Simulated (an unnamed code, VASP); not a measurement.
# SnTeS: VASP beside the unnamed code

Aim: how closely do two programs agree when they are given the same cell, functional and k mesh? The cell is taken from a series of runs on this material, whose earlier steps may have relaxed, scaled, displaced or heated it; both programs get it as it stands.

Calculated with the unnamed code; plane waves, with VASP 6.6.1 beside it; PBE.

## 1. The starting structure

The cell holds 3 atoms: 1 Sn, 1 S and 1 Te. Cell: a = 3.856 Å, b = 3.885 Å, c = 30.000 Å, α = 90.0°, β = 90.0°, γ = 119.8°. Vacuum lies along c.

As a file:

```
Sn S Te
1.0
     3.85614    0.00000    0.00000
    -1.92807    3.37325    0.00000
     0.00000    0.00000   30.00000
Sn S Te
1 1 1
Direct
  0.99935 0.99869 0.33758
  0.33286 0.66571 0.38510
  0.66780 0.33560 0.27399
```

## 2. VASP: zone-centre phonons, PBE, pair 1

Second derivatives magnify differences that forces hide, and they need a tight electronic threshold.

Lines of VASP's logs that name or quote its potential files are left out.

Contents of INCAR:

```
SYSTEM = SnTeS
PREC = Accurate
ENCUT = 500
EDIFF = 1E-08
NELM = 120
ISMEAR = 1
SIGMA = 0.2
LREAL = .FALSE.
ALGO = Normal
GGA = PE
NBANDS = 19
LORBIT = 11
LWAVE = .FALSE.
LCHARG = .FALSE.
ISIF = 2
IBRION = 8
LASPH = .TRUE.
GGA_COMPAT = .FALSE.
NELMDL = -8
KPAR = 2
```

Contents of POSCAR:

```
SnTeS
1.0
    3.8561403294      0.0000000000      0.0000000000
   -1.9280701647      3.3732479654      0.0000000000
    0.0000000000      0.0000000000     30.0000000000
Sn S Te
1 1 1
Direct
    0.9993450100      0.9986900200      0.3375754508
    0.3328560604      0.6657121207      0.3851013388
    0.6677989296      0.3355978593      0.2739898770
```

Contents of KPOINTS:

```
Automatic mesh
0
Gamma
12 12 1
0 0 0
```

PAW data sets: Sn_d, S and Te (PBE family, release 64).

Launch:

```bash
$ mpirun -np 2 vasp_std
```

Numbers of over 12 decimals in the logs are rounded to 6 here.

What it wrote:

```text
[banner, memory and clock lines left out]
running    2 mpi-ranks, on    1 nodes
 distrk:  each k-point on    1 cores,    2 groups
 distr:  one band on    1 cores,    1 groups

 POSCAR found type information on POSCAR SnS Te
 POSCAR found :  3 types and       3 ions
 LDA part: xc-table for (Slater+PW92), standard interpolation
 POSCAR, INCAR and KPOINTS ok, starting setup
 FFT: planning ... GRIDC
 FFT: planning ... GRID_SOFT
 FFT: planning ... GRID
 WAVECAR not read
 entering main loop
       N       E                     dE             d eps       ncg     rms          rms(c)
DAV:   1     0.169683095484E+03    0.16968E+03   -0.10174E+04  1978   0.985E+02
DAV:   2     0.810379574167E+01   -0.16158E+03   -0.15828E+03  2139   0.212E+02
DAV:   3    -0.112605690448E+02   -0.19364E+02   -0.19270E+02  2168   0.835E+01
DAV:   4    -0.118458710500E+02   -0.58530E+00   -0.58399E+00  2287   0.173E+01
DAV:   5    -0.118608675750E+02   -0.14997E-01   -0.14995E-01  2523   0.262E+00
DAV:   6    -0.118610036777E+02   -0.13610E-03   -0.13610E-03  2330   0.229E-01
DAV:   7    -0.118610105764E+02   -0.68988E-05   -0.68992E-05  2572   0.453E-02
DAV:   8    -0.118610106738E+02   -0.97393E-07   -0.96986E-07  2304   0.548E-03    0.733E+00
DAV:   9    -0.115475290986E+02    0.31348E+00   -0.13344E+00  2199   0.804E+00    0.481E+00
DAV:  10    -0.115520262727E+02   -0.44972E-02   -0.64840E-01  1856   0.429E+00    0.170E+00
DAV:  11    -0.115343405952E+02    0.17686E-01   -0.20663E-01  1918   0.212E+00    0.435E-01
DAV:  12    -0.115327801195E+02    0.15605E-02   -0.10937E-02  2044   0.813E-01    0.355E-01
DAV:  13    -0.115327320060E+02    0.48114E-04   -0.35891E-03  2101   0.278E-01    0.204E-01
DAV:  14    -0.115326490622E+02    0.82944E-04   -0.20996E-03  2123   0.232E-01    0.101E-01
[...]
DAV:  29    -0.115328315422E+02   -0.34946E-06   -0.12908E-08  1796   0.485E-04    0.660E-04
DAV:  30    -0.115328318968E+02   -0.35467E-06   -0.38810E-09  1737   0.339E-04    0.883E-04
DAV:  31    -0.115328320435E+02   -0.14663E-06   -0.70424E-10  1831   0.163E-04    0.537E-04
DAV:  32    -0.115328321686E+02   -0.12519E-06   -0.20324E-09  1707   0.235E-04    0.163E-04
DAV:  33    -0.115328322046E+02   -0.35983E-07   -0.32882E-10  1757   0.141E-04    0.291E-04
DAV:  34    -0.115328322247E+02   -0.20068E-07    0.25072E-10  1617   0.663E-05    0.228E-04
DAV:  35    -0.115328322475E+02   -0.22778E-07    0.22826E-10  1651   0.533E-05    0.113E-04
DAV:  36    -0.115328322527E+02   -0.52346E-08    0.32788E-10  1464   0.361E-05
   1 F= -.11532832E+02 E0= -.11532546E+02  d E =-.858153E-03
 Linear response reoptimize wavefunctions to high precision
DAV:   1    -0.115328322559E+02   -0.32328E-08    0.35561E-10  1661   0.253E-05
DAV:   2    -0.115328322560E+02   -0.16371E-10    0.37931E-10  1291   0.101E-05
 Linear response DOF=           9
 Linear response progress:
  Degree of freedom:   1/  9
       N       E                     dE             d eps       ncg     rms          rms(c)
RMM:   1    -0.208699423572E+00   -0.20870E+00    0.68772E-01  3313   0.131E+01
RMM:   2    -0.214196711943E+00   -0.54973E-02   -0.14793E-02  5099   0.920E-01    0.883E-02
RMM:   3    -0.214114145570E+00    0.82566E-04   -0.13126E-03  5620   0.250E-01    0.480E-02
RMM:   4    -0.213856716055E+00    0.25743E-03   -0.12440E-04  5680   0.812E-02    0.205E-02
RMM:   5    -0.213747772297E+00    0.10894E-03   -0.21557E-05  5642   0.331E-02    0.554E-03
RMM:   6    -0.213752638208E+00   -0.48659E-05   -0.28093E-06  6304   0.125E-02    0.246E-03
RMM:   7    -0.213759982105E+00   -0.73439E-05   -0.61934E-07  6202   0.488E-03    0.569E-04
[...]
RMM:  11    -0.239018650862E+00   -0.11143E-05    0.62234E-08  3564   0.441E-04    0.670E-05
RMM:  12    -0.239019250859E+00   -0.60000E-06    0.75146E-08  3350   0.311E-04    0.705E-05
RMM:  13    -0.239019071144E+00    0.17971E-06    0.45292E-08  3361   0.223E-04    0.226E-05
RMM:  14    -0.239018710420E+00    0.36072E-06    0.48297E-08  3453   0.146E-04    0.129E-05
RMM:  15    -0.239018725086E+00   -0.14666E-07    0.29021E-08  3545   0.715E-05    0.105E-05
RMM:  16    -0.239018862016E+00   -0.13693E-06    0.29072E-08  3607   0.422E-05    0.308E-06
RMM:  17    -0.239018874241E+00   -0.12225E-07    0.17476E-08  3464   0.263E-05    0.301E-06
RMM:  18    -0.239018871991E+00    0.22500E-08    0.10294E-09  3399   0.180E-05    0.129E-06
 first order change of Fermi-energy   0.12630E+01
 force on displaced ion       1 direction 3 :  -0.000   0.127 -10.609
 Linear response progress:
  Degree of freedom:   4/  9
       N       E                     dE             d eps       ncg     rms          rms(c)
RMM:   1    -0.103058947918E+00   -0.10306E+00    0.37513E-02  6550   0.181E+00
RMM:   2    -0.101806865034E+00    0.12521E-02   -0.37541E-03  5114   0.356E-01    0.118E-01
RMM:   3    -0.102118539918E+00   -0.31167E-03   -0.29490E-04  5376   0.106E-01    0.548E-02
RMM:   4    -0.102443452926E+00   -0.32491E-03   -0.77833E-05  5537   0.494E-02    0.130E-02
RMM:   5    -0.102495389797E+00   -0.51937E-04   -0.56395E-06  5789   0.151E-02    0.580E-03
RMM:   6    -0.102483084454E+00    0.12305E-04   -0.67974E-07  5847   0.466E-03    0.262E-03
RMM:   7    -0.102495206816E+00   -0.12122E-04   -0.36650E-07  5586   0.200E-03    0.216E-04
[...]
RMM:  11    -0.102635131033E+00   -0.14949E-06   -0.25003E-07  3682   0.466E-05    0.161E-05
RMM:  12    -0.102635200455E+00   -0.69422E-07    0.18403E-07  3470   0.188E-05    0.686E-06
RMM:  13    -0.102635182393E+00    0.18062E-07    0.12406E-07  3596   0.794E-06    0.130E-06
RMM:  14    -0.102635180057E+00    0.23363E-08   -0.85421E-08  3212   0.518E-06    0.654E-07
 first order change of Fermi-energy  -0.15850E-01
 force on displaced ion       2 direction 2 :  -0.000  -2.455   0.100
 Linear response progress:
  Degree of freedom:   6/  9
       N       E                     dE             d eps       ncg     rms          rms(c)
RMM:   1    -0.137303151916E+00   -0.13730E+00    0.34190E-02  3809   0.185E+00
RMM:   2    -0.135199691784E+00    0.21035E-02   -0.36285E-03  3123   0.319E-01    0.133E-01
RMM:   3    -0.134985283474E+00    0.21441E-03   -0.34338E-04  3192   0.110E-01    0.678E-02
RMM:   4    -0.134992880501E+00   -0.75970E-05   -0.12709E-04  2991   0.589E-02    0.442E-02
RMM:   5    -0.134988553965E+00    0.43265E-05   -0.33830E-05  3224   0.330E-02    0.149E-02
RMM:   6    -0.134973733052E+00    0.14821E-04   -0.31533E-06  3344   0.113E-02    0.411E-03
RMM:   7    -0.134967847119E+00    0.58859E-05   -0.63550E-07  3150   0.439E-03    0.132E-03
RMM:   8    -0.134970564665E+00   -0.27175E-05   -0.11899E-07  3281   0.182E-03    0.604E-04
RMM:   9    -0.134971537501E+00   -0.97284E-06   -0.17318E-08  3320   0.652E-04    0.190E-04
RMM:  10    -0.134971170148E+00    0.36735E-06    0.43458E-07  3301   0.394E-04    0.929E-05
RMM:  11    -0.134971353459E+00   -0.18331E-06   -0.67311E-08  3417   0.215E-04    0.515E-05
RMM:  12    -0.134972111958E+00   -0.75850E-06   -0.25377E-07  3224   0.282E-04    0.440E-05
RMM:  13    -0.134972250829E+00   -0.13887E-06   -0.11640E-07  3417   0.113E-04    0.284E-05
RMM:  14    -0.134972427127E+00   -0.17630E-06    0.18253E-07  3384   0.118E-04    0.163E-05
RMM:  15    -0.134972548328E+00   -0.12120E-06    0.46765E-08  3455   0.510E-05    0.705E-06
RMM:  16    -0.134972557337E+00   -0.90092E-08    0.13562E-09  3517   0.207E-05    0.432E-06
 first order change of Fermi-energy  -0.63446E+00
 force on displaced ion       2 direction 3 :  -0.000   0.097  -7.897
 Linear response progress:
  Degree of freedom:   7/  9
       N       E                     dE             d eps       ncg     rms          rms(c)
RMM:   1    -0.422125127912E-01   -0.42213E-01    0.22620E-02  6330   0.864E-01
RMM:   2    -0.419608370736E-01    0.25168E-03   -0.17399E-03  4990   0.223E-01    0.552E-02
RMM:   3    -0.420699788944E-01   -0.10914E-03   -0.11700E-04  5557   0.658E-02    0.349E-02
RMM:   4    -0.421901889630E-01   -0.12021E-03   -0.19368E-05  5581   0.286E-02    0.792E-03
RMM:   5    -0.422168804434E-01   -0.26691E-04   -0.13742E-06  6067   0.817E-03    0.258E-03
RMM:   6    -0.422153256767E-01    0.15548E-05   -0.11858E-07  5571   0.312E-03    0.352E-04
RMM:   7    -0.422160568454E-01   -0.73117E-06   -0.51167E-08  5957   0.826E-04    0.217E-04
RMM:   8    -0.422166177360E-01   -0.56089E-06    0.21499E-07  5730   0.315E-04    0.276E-05
RMM:   9    -0.422166205547E-01   -0.28187E-08    0.17894E-07  6365   0.100E-04    0.173E-05
RMM:  10    -0.422165947389E-01    0.25816E-07    0.52167E-09  5889   0.302E-05    0.701E-06
RMM:  11    -0.422165931743E-01    0.15646E-08   -0.12191E-08  6032   0.141E-05    0.215E-06
 first order change of Fermi-energy  -0.43762E-04
 force on displaced ion       3 direction 1 :  -1.727   0.000  -0.001
 Linear response progress:
  Degree of freedom:   8/  9
       N       E                     dE             d eps       ncg     rms          rms(c)
RMM:   1    -0.424283509642E-01   -0.42428E-01    0.23627E-02  3675   0.869E-01
RMM:   2    -0.422144773619E-01    0.21387E-03   -0.17445E-03  2904   0.222E-01    0.558E-02
RMM:   3    -0.423223869553E-01   -0.10791E-03   -0.11310E-04  3219   0.651E-02    0.356E-02
RMM:   4    -0.424481748632E-01   -0.12579E-03   -0.20017E-05  3237   0.294E-02    0.751E-03
RMM:   5    -0.424716964148E-01   -0.23522E-04   -0.13386E-06  3531   0.795E-03    0.274E-03
RMM:   6    -0.424711516729E-01    0.54474E-06   -0.12949E-07  3233   0.303E-03    0.455E-04
RMM:   7    -0.424715316945E-01   -0.38002E-06   -0.65096E-08  3425   0.853E-04    0.264E-04
RMM:   8    -0.424719677410E-01   -0.43605E-06   -0.61319E-08  3283   0.318E-04    0.117E-04
RMM:   9    -0.424722576968E-01   -0.28996E-06    0.18662E-07  3361   0.177E-04    0.248E-05
RMM:  10    -0.424722138638E-01    0.43833E-07    0.19015E-07  3518   0.494E-05    0.122E-05
RMM:  11    -0.424722218873E-01   -0.80235E-08   -0.78021E-08  3354   0.233E-05    0.310E-06
 first order change of Fermi-energy   0.35216E-01
 force on displaced ion       3 direction 2 :   0.000  -1.825   0.011
 Linear response progress:
  Degree of freedom:   9/  9
       N       E                     dE             d eps       ncg     rms          rms(c)
RMM:   1    -0.775917176087E-01   -0.77592E-01    0.41974E-02  3729   0.102E+00
RMM:   2    -0.771389885311E-01    0.45273E-03   -0.19168E-03  3103   0.219E-01    0.936E-02
RMM:   3    -0.770617627899E-01    0.77226E-04   -0.16790E-04  3063   0.736E-02    0.629E-02
RMM:   4    -0.771841402599E-01   -0.12238E-03   -0.52840E-05  2979   0.393E-02    0.297E-02
RMM:   5    -0.771581143693E-01    0.26026E-04   -0.10798E-05  3202   0.191E-02    0.122E-02
RMM:   6    -0.771555737057E-01    0.25407E-05   -0.11199E-06  3020   0.711E-03    0.753E-03
RMM:   7    -0.771506312780E-01    0.49424E-05   -0.41081E-07  3219   0.399E-03    0.133E-03
RMM:   8    -0.771533672069E-01   -0.27359E-05   -0.55289E-08  3198   0.133E-03    0.573E-04
RMM:   9    -0.771550774222E-01   -0.17102E-05   -0.76102E-08  3169   0.661E-04    0.137E-04
RMM:  10    -0.771556963654E-01   -0.61894E-06    0.19796E-08  3416   0.293E-04    0.804E-05
RMM:  11    -0.771562843275E-01   -0.58796E-06    0.23531E-07  3058   0.297E-04    0.599E-05
RMM:  12    -0.771565322923E-01   -0.24796E-06   -0.35626E-07  3425   0.162E-04    0.301E-05
RMM:  13    -0.771569362553E-01   -0.40396E-06   -0.30404E-07  3052   0.153E-04    0.179E-05
RMM:  14    -0.771569704177E-01   -0.34162E-07    0.57148E-08  3465   0.608E-05    0.124E-05
RMM:  15    -0.771570127075E-01   -0.42290E-07    0.10990E-08  3316   0.465E-05    0.969E-06
RMM:  16    -0.771570092316E-01    0.34758E-08    0.23537E-08  3349   0.275E-05    0.617E-06
 first order change of Fermi-energy  -0.62988E+00
 force on displaced ion       3 direction 3 :   0.000   0.011  -4.721
 Linear response finished
```

Hardware: 2 MPI ranks of AMD EPYC 9R45 (Zen 5), shared host.

OUTCAR, selected parts (step 2):

```text
ion  position               nearest neighbor table
   1  0.999  0.999  0.338-   2 2.65   2 2.65   2 2.66   3 2.94   3 2.94   3 2.94
   2  0.333  0.666  0.385-   1 2.65   1 2.65   1 2.66
   3  0.668  0.336  0.274-   1 2.94   1 2.94   1 2.94

  LATTYP: Found a base centered orthorhombic cell.
 ALAT       =     3.8561403294
 B/A-ratio  =     1.7495462702
 C/A-ratio  =     7.7797998613

 Subroutine GETGRP returns: Found  2 space group operations
 (whereof  2 operations were pure point group operations)

The static configuration has the point symmetry C_1h.

 Found     43 irreducible k-points:

   k-points           NKPTS =     43   k-points in BZ     NKDIM =     43   number of bands    NBANDS=     19

   dimension x,y,z NGX =    28 NGY =   28 NGZ =  224
   dimension x,y,z NGXF=    56 NGYF=   56 NGZF=  448

   ENCUT  =  500.0 eV  36.75 Ry    6.06 a.u.   7.03  7.08 54.70*2*pi/ulx,y,z

   NELECT =      26.0000    total number of electrons

 k-points in reciprocal lattice and weights: Automatic mesh
   0.00000000  0.00000000  0.00000000       0.007
   0.08333333 -0.00000000  0.00000000       0.028
   0.16666667 -0.00000000  0.00000000       0.028
   0.25000000 -0.00000000  0.00000000       0.028
   0.33333333 -0.00000000  0.00000000       0.028
   0.41666667 -0.00000000  0.00000000       0.028
   0.50000000 -0.00000000  0.00000000       0.014
   0.00000000  0.08333333  0.00000000       0.014
   0.08333333  0.08333333  0.00000000       0.028
[...]
0.16666667  0.41666667  0.00000000       0.014
   0.00000000  0.50000000  0.00000000       0.007

 average (electrostatic) potential at core
       1-110.2865       2 -94.4656       3 -96.9698

  Total        0.2835813      0.1646965      0.0020232      0.0000000      0.0020911      0.0000000
  in kB        1.1643024      0.6761960      0.0083068      0.0000000      0.0085854      0.0000000
  external PRESSURE =       0.6162684 kB  Pullay stress =       0.0000000 kB

  energy-cutoff  :      500.00
  volume of cell :      390.23
      direct lattice vectors                 reciprocal lattice vectors
     3.856140329  0.000000000  0.000000000     0.259326662  0.148225095  0.000000000
    -1.928070165  3.373247965  0.000000000     0.000000000  0.296450190  0.000000000
     0.000000000  0.000000000 30.000000000     0.000000000  0.000000000  0.033333333

 POSITION                                       TOTAL-FORCE (eV/Angst)
 -----------------------------------------------------------------------------------
      1.92807      3.36883     10.12726         0.000000     -0.000871     -0.001602
      0.00000      2.24561     11.55304         0.000000      0.001086      0.007104
      1.92807      1.13205      8.21970        -0.000000     -0.000215     -0.005502
 -----------------------------------------------------------------------------------
    total drift:                               -0.000000      0.000337     -0.001421

 Eigenvectors and eigenvalues of the dynamical matrix
 ----------------------------------------------------

   1 f  =    8.625813 THz    54.197584 2PiTHz  287.726166 cm-1    35.673482 meV
             X         Y         Z           dx          dy          dz
      1.928070  3.368829 10.127264    -0.000000   -0.008417    0.461205
      0.000000  2.245612 11.553040    -0.000000    0.017235   -0.887086
      1.928070  1.132055  8.219696     0.000000   -0.000322   -0.000463

   2 f  =    4.910049 THz    30.850746 2PiTHz  163.781599 cm-1    20.306321 meV
             X         Y         Z           dx          dy          dz
      1.928070  3.368829 10.127264    -0.454604    0.000000    0.000000
      0.000000  2.245612 11.553040     0.890632    0.000000   -0.000000
      1.928070  1.132055  8.219696    -0.010461    0.000000    0.000000

   3 f  =    4.756267 THz    29.884506 2PiTHz  158.651987 cm-1    19.670331 meV
             X         Y         Z           dx          dy          dz
      1.928070  3.368829 10.127264     0.000000    0.442428   -0.008221
      0.000000  2.245612 11.553040     0.000000   -0.895806   -0.025896
      1.928070  1.132055  8.219696    -0.000000    0.024530    0.021191

   4 f  =    4.084487 THz    25.663589 2PiTHz  136.243822 cm-1    16.892073 meV
             X         Y         Z           dx          dy          dz
      1.928070  3.368829 10.127264    -0.000000   -0.010014   -0.600416
      0.000000  2.245612 11.553040    -0.000000    0.026885   -0.311928
      1.928070  1.132055  8.219696     0.000000   -0.003725    0.735775

   5 f  =    2.544920 THz    15.990207 2PiTHz   84.889408 cm-1    10.524940 meV
             X         Y         Z           dx          dy          dz
      1.928070  3.368829 10.127264     0.000000    0.617560    0.002912
      0.000000  2.245612 11.553040     0.000000    0.284797    0.001456
      1.928070  1.132055  8.219696    -0.000000   -0.733139   -0.002719

   6 f  =    2.481285 THz    15.590370 2PiTHz   82.766742 cm-1    10.261764 meV
             X         Y         Z           dx          dy          dz
      1.928070  3.368829 10.127264     0.609602   -0.000000   -0.000000
      0.000000  2.245612 11.553040     0.302552   -0.000000    0.000000
      1.928070  1.132055  8.219696    -0.732699    0.000000    0.000000

   7 f/i=    0.002094 THz     0.013158 2PiTHz    0.069853 cm-1     0.008661 meV
             X         Y         Z           dx          dy          dz
      1.928070  3.368829 10.127264    -0.000000   -0.086193    0.647527
      0.000000  2.245612 11.553040    -0.000000   -0.044805    0.336285
      1.928070  1.132055  8.219696    -0.000000   -0.089259    0.670982

   8 f/i=    0.011703 THz     0.073535 2PiTHz    0.390383 cm-1     0.048401 meV
             X         Y         Z           dx          dy          dz
      1.928070  3.368829 10.127264    -0.000000   -0.644420   -0.086155
      0.000000  2.245612 11.553040    -0.000000   -0.336742   -0.044930
      1.928070  1.132055  8.219696    -0.000000   -0.673739   -0.089231

   9 f/i=    0.014278 THz     0.089709 2PiTHz    0.476251 cm-1     0.059048 meV
             X         Y         Z           dx          dy          dz
      1.928070  3.368829 10.127264     0.649400   -0.000000   -0.000000
      0.000000  2.245612 11.553040     0.339465   -0.000000   -0.000000
      1.928070  1.132055  8.219696     0.680472   -0.000000   -0.000000

 ELASTIC MODULI CONTR FROM IONIC RELAXATION (kBar)
 Direction    XX          YY          ZZ          XY          YZ          ZX
 --------------------------------------------------------------------------------
 XX         -54.8502    -33.0398    -79.7988      0.0000     10.3571     -0.0000
 YY         -33.0398    -54.1233    -79.1918     -0.0000     -8.4932      0.0000
 ZZ         -79.7988    -79.1918   -156.4481     -0.0000      0.8379      0.0000
 XY           0.0000     -0.0000     -0.0000     -2.2209     -0.0000      2.9631
 YZ          10.3571     -8.4932      0.8379     -0.0000    -25.2786      0.0000
 ZX          -0.0000      0.0000      0.0000      2.9631      0.0000    -69.4627
 --------------------------------------------------------------------------------
```

(Part 1 of 2 ends here.)

[Lines on the potential files, build, host, timing and source positions are cut from VASP's logs without a mark.]

[Logs are printed without paths, hosts, clocks, repeated set-up lines and the standing remarks that a program may print on its own settings, such as how far it seeks lower states.]

[Hosts, paths, dates, database ids (printed as entryN), source tags and the programs' standing remarks are cut or masked in the printed files.]

[VASP runs that did not converge can be left out without a line of their own.]
